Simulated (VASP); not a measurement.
# Ca3La (Pm-3m) in VASP: notebook, part 2 of 2

VASP 6.6.1. The steps go on from the part before.

### Step 3. Relaxation of cell and atoms, PBEsol

This run uses another cell than the first one, of 39.21 Å³/atom.

Contents of INCAR:

```
ALGO = Normal ; EDIFF = 1E-7
EDIFFG = -0.02 ; ENCUT = 600
GGA = PS ; IBRION = 2
ISIF = 3 ; ISMEAR = 1
LASPH = True ; LCHARG = False
LREAL = False ; LWAVE = False
NELM = 60 ; NSW = 80
PREC = Accurate ; SIGMA = 0.05
```

Contents of KPOINTS:

```
k-points
0
Gamma
  3 3 3
```

Contents of POSCAR:

```
Ca3La
1.0
    5.3930472368      0.0000000000      0.0000000000
    0.0000000000      5.3930472368      0.0000000000
    0.0000000000      0.0000000000      5.3930472368
La Ca
1 3
Direct
    0.0000000000      0.0000000000      0.0000000000
    0.0000000000      0.5000000000      0.5000000000
    0.5000000000      0.0000000000      0.5000000000
    0.5000000000      0.5000000000      0.0000000000
```

Potentials or basis: VASP PAW PBE potentials, release 64 (La, Ca_sv).

Run with:

```console
cat potpaw_PBE.64/La/POTCAR potpaw_PBE.64/Ca_sv/POTCAR > POTCAR
mpirun -np 1 vasp_std > vasp.out
```

OUTCAR:

```text
EDIFF = 1E-7
   EDIFFG = -0.02
   ENCUT = 600
   GGA = PS
   IBRION = 2
   ISIF = 3
   ISMEAR = 1
   LASPH = True
   LREAL = False
   NELM = 60
   NSW = 80
   PREC = Accurate

 ion  position               nearest neighbor table
   1  0.000  0.000  0.000-
   2  0.000  0.500  0.500-
   3  0.500  0.000  0.500-
   4  0.500  0.500  0.000-

  LATTYP: Found a simple cubic cell.
 ALAT       =     5.3930472368

  Lattice vectors:

[... 280 lines left out ...]
  FORCE on cell =-STRESS in cart. coord.  units (eV):
  Direction    XX          YY          ZZ          XY          YZ          ZX
  --------------------------------------------------------------------------------------
  -------------------------------------------------------------------------------------
  Total       -0.0205891     -0.0205891     -0.0205891      0.0000000      0.0000000      0.0000000
  in kB       -0.2103032     -0.2103032     -0.2103032      0.0000000      0.0000000      0.0000000
  external PRESSURE =      -0.2103032 kB  Pullay stress =       0.0000000 kB

 VOLUME and BASIS-vectors are now :
 -----------------------------------------------------------------------------
  energy-cutoff  :      600.00
  volume of cell :      156.86
      direct lattice vectors                 reciprocal lattice vectors
     5.393047237  0.000000000  0.000000000     0.185423928  0.000000000  0.000000000
     0.000000000  5.393047237  0.000000000     0.000000000  0.185423928  0.000000000
     0.000000000  0.000000000  5.393047237     0.000000000  0.000000000  0.185423928

 POSITION                                       TOTAL-FORCE (eV/Angst)
 -----------------------------------------------------------------------------------
      0.00000      0.00000      0.00000         0.000000      0.000000      0.000000
      0.00000      2.69652      2.69652         0.000000      0.000000      0.000000
      2.69652      0.00000      2.69652         0.000000      0.000000      0.000000
      2.69652      2.69652      0.00000         0.000000      0.000000      0.000000
 -----------------------------------------------------------------------------------
    total drift:                                0.000000      0.000000     -0.000000

  FREE ENERGIE OF THE ION-ELECTRON SYSTEM (eV)
  ---------------------------------------------------
  free  energy   TOTEN  =       -11.1400945034 eV

  energy  without entropy=      -11.1387986720  energy(sigma->0) =      -11.13966256

 reached required accuracy - stopping structural energy minimisation
```

CONTCAR:

```text
Ca3La
   1.00000000000000
     5.3930472368000002    0.0000000000000000    0.0000000000000000
     0.0000000000000000    5.3930472368000002    0.0000000000000000
     0.0000000000000000    0.0000000000000000    5.3930472368000002
  La              Ca
     1     3
Direct
     0.0000000000000000    0.0000000000000000    0.0000000000000000
     0.0000000000000000    0.5000000000000000    0.5000000000000000
     0.5000000000000000    0.0000000000000000    0.5000000000000000
     0.5000000000000000    0.5000000000000000    0.0000000000000000

  0.00000000E+00  0.00000000E+00  0.00000000E+00
  0.00000000E+00  0.00000000E+00  0.00000000E+00
  0.00000000E+00  0.00000000E+00  0.00000000E+00
  0.00000000E+00  0.00000000E+00  0.00000000E+00
```

It took 78 s on 1 thread of Intel Xeon 8259CL, shared host; peak memory 0.32 GiB.

Results:

```
Free energy             : -11.1401 eV
Pressure after relaxing : 0.0 GPa
Band gap on the k mesh  : zero (an odd number of electrons rules out a gap without spin polarisation)
```

Final structure:
```
CELL_PARAMETERS angstrom
5.39305 0.00000 0.00000
0.00000 5.39305 0.00000
0.00000 0.00000 5.39305
ATOMIC_POSITIONS crystal
La 0.00000 0.00000 0.00000
Ca 0.00000 0.50000 0.50000
Ca 0.50000 0.00000 0.50000
Ca 0.50000 0.50000 0.00000
```

Caveat: the k points lie up to 0.39 Å⁻¹ apart in the final cell, too coarse for converged energies and pressures of a metal; the relaxation stopped at its first step, so nothing moved; the PAW data sets were made with another functional, which shifts forces and pressure a little; spin-orbit coupling is left out, which moves the levels of the heavy elements.

### Step 4. Relaxation of cell and atoms, PBEsol

This run uses another cell than the first one, of 45.33 Å³/atom.

Contents of INCAR:

```
PREC = Accurate ; ENCUT = 600
EDIFF = 1E-7 ; ISMEAR = 1
SIGMA = 0.05 ; LREAL = F
LASPH = T ; NELM = 80
ALGO = Normal ; ISIF = 3
LWAVE = F ; LCHARG = F
GGA = PS ; IBRION = 2
NSW = 80 ; EDIFFG = -0.02
```

Contents of KPOINTS:

```
Automatic mesh
0
Gamma
  3 3 3
```

Contents of POSCAR:

```
Ca3La
1.0
    5.6600000000      0.0000000000      0.0000000000
    0.0000000000      5.6600000000      0.0000000000
    0.0000000000      0.0000000000      5.6600000000
La Ca
1 3
Direct
    0.0000000000      0.0000000000      0.0000000000
    0.0000000000      0.5000000000      0.5000000000
    0.5000000000      0.0000000000      0.5000000000
    0.5000000000      0.5000000000      0.0000000000
```

Potentials or basis: VASP PAW PBE potentials, release 64 (La, Ca_sv).

Run with:

```console
cat potpaw_PBE.64/La/POTCAR potpaw_PBE.64/Ca_sv/POTCAR > POTCAR
mpirun -np 1 vasp_std > vasp.out
```

OUTCAR:

```text
PREC = Accurate
   ENCUT = 600
   EDIFF = 1E-7
   ISMEAR = 1
   LREAL = F
   LASPH = T
   NELM = 80
   ISIF = 3
   GGA = PS
   IBRION = 2
   NSW = 80
   EDIFFG = -0.02

 ion  position               nearest neighbor table
   1  0.000  0.000  0.000-
   2  0.000  0.500  0.500-
   3  0.500  0.000  0.500-
   4  0.500  0.500  0.000-

  LATTYP: Found a simple cubic cell.
 ALAT       =     5.6600000000

  Lattice vectors:

 A1 = (   5.6600000000,   0.0000000000,   0.0000000000)
 A2 = (   0.0000000000,   5.6600000000,   0.0000000000)
[... 164 lines left out ...]

  FORCE on cell =-STRESS in cart. coord.  units (eV):
  Direction    XX          YY          ZZ          XY          YZ          ZX
  --------------------------------------------------------------------------------------
  -------------------------------------------------------------------------------------
  Total       -2.4222772     -2.4222772     -2.4222772     -0.0000000      0.0000000     -0.0000000
  in kB      -21.4035160    -21.4035160    -21.4035160     -0.0000000      0.0000000     -0.0000000
  external PRESSURE =     -21.4035160 kB  Pullay stress =       0.0000000 kB
[... 101 lines left out ...]
--------------------------------------- Ionic step        4  -------------------------------------------

 number of electron      40.9999996 magnetization

 Free energy of the ion-electron system (eV)
  ---------------------------------------------------
  ext. energy  EPLUGINS =         0.00000000
  ---------------------------------------------------
  free energy    TOTEN  =       -11.14113834 eV

  energy without entropy =      -11.13999649  energy(sigma->0) =      -11.14075772

 E-fermi :   3.5285     XC(G=0):  -8.4156

 val. band max:        3.5049616054   @ k =   0.3333   0.0000   0.0000
 cond. band min:       3.5675828280   @ k =   0.3333   0.3333   0.3333
 fundamental gap:      0.0626212225
 Fermi energy:         3.5285318067

 k-point     1 :       0.0000    0.0000    0.0000
  band No.  band energies     occupation
      1     -37.9500      2.00000
      2     -37.9299      2.00000
      3     -37.9299      2.00000
      4     -29.8806      2.00000
      5     -19.0973      2.00000
      6     -19.0973      2.00000
[... 128 lines left out ...]
  FREE ENERGIE OF THE ION-ELECTRON SYSTEM (eV)
  ---------------------------------------------------
  free  energy   TOTEN  =       -11.1411383350 eV

  energy  without entropy=      -11.1399964872  energy(sigma->0) =      -11.14075772

 reached required accuracy - stopping structural energy minimisation
```

Run time: 4.3 min. Hardware: 1 thread of Intel Xeon 8259CL, shared host; peak memory 0.34 GiB.

What came out:

| Item | Value |
| --- | --- |
| Free energy | -11.1411 eV |
| Relaxed volume | 39.17 Å³/atom |
| Relaxed cell | a = 5.391 Å, b = 5.391 Å, c = 5.391 Å, α = 90.00°, β = 90.00°, γ = 90.00° |
| Space group after relaxing (to 0.1 Å) | Pm-3m (No. 221) |
| Energy gained by relaxing | 47.3 meV/atom |
| Ionic steps | 4 |
| Pressure after relaxing | 0.0 GPa |
| Band gap on the k mesh | zero (an odd number of electrons rules out a gap without spin polarisation) |

The path:
```tsv
step	energy change (eV)	largest force (eV/Å)	pressure (GPa)	volume (Å³)
1	0.0000	0.0000	-2.14	181.32
2	-0.1580	0.0000	-1.04	165.89
3	-0.1890	0.0000	-0.09	157.42
4	-0.1892	0.0000	0.00	156.70
```

Final structure:
```
CELL_PARAMETERS angstrom
5.39120 0.00000 0.00000
0.00000 5.39120 0.00000
0.00000 0.00000 5.39120
ATOMIC_POSITIONS crystal
La 0.00000 0.00000 0.00000
Ca 0.00000 0.50000 0.50000
Ca 0.50000 0.00000 0.50000
Ca 0.50000 0.50000 0.00000
```

Caveat: the k points lie up to 0.39 Å⁻¹ apart in the final cell, too coarse for converged energies and pressures of a metal; the PAW data sets were made with another functional, which shifts forces and pressure a little; spin-orbit coupling is left out, which moves the levels of the heavy elements.

### Step 5. The runs side by side

| task | cell | k mesh | cutoff (eV) | gap on the mesh (eV) | pressure (GPa) |
| --- | --- | --- | --- | --- | --- |
| single point | a = 5.366 Å, 4 atoms | 4 × 4 × 4 | 520 | none | 0.4 |
| relaxation of cell and atoms | relaxed from a = 5.393 Å, 4 atoms | 3 × 3 × 3 | 600 | none | 0.0 |
| relaxation of cell and atoms | relaxed from a = 5.660 Å, 4 atoms | 3 × 3 × 3 | 600 | none | 0.0 |

Alike in all rows: level PBEsol; potentials or basis VASP PAW PBE potentials, release 64 (La, Ca_sv); no spin polarisation; smearing methfessel-paxton 0.05 eV.

Caveats: some runs use coarse meshes; the PAW data sets were made with another functional, which shifts forces and pressure a little; spin-orbit coupling is left out, which moves the levels of the heavy elements; the relaxation stopped at its first step, so nothing moved (at least some runs).

Total energies depend on the potentials used, so only differences within one code and one set of settings carry meaning.

The gap in the log of VASP goes by the Fermi energy; the results here count the filled bands.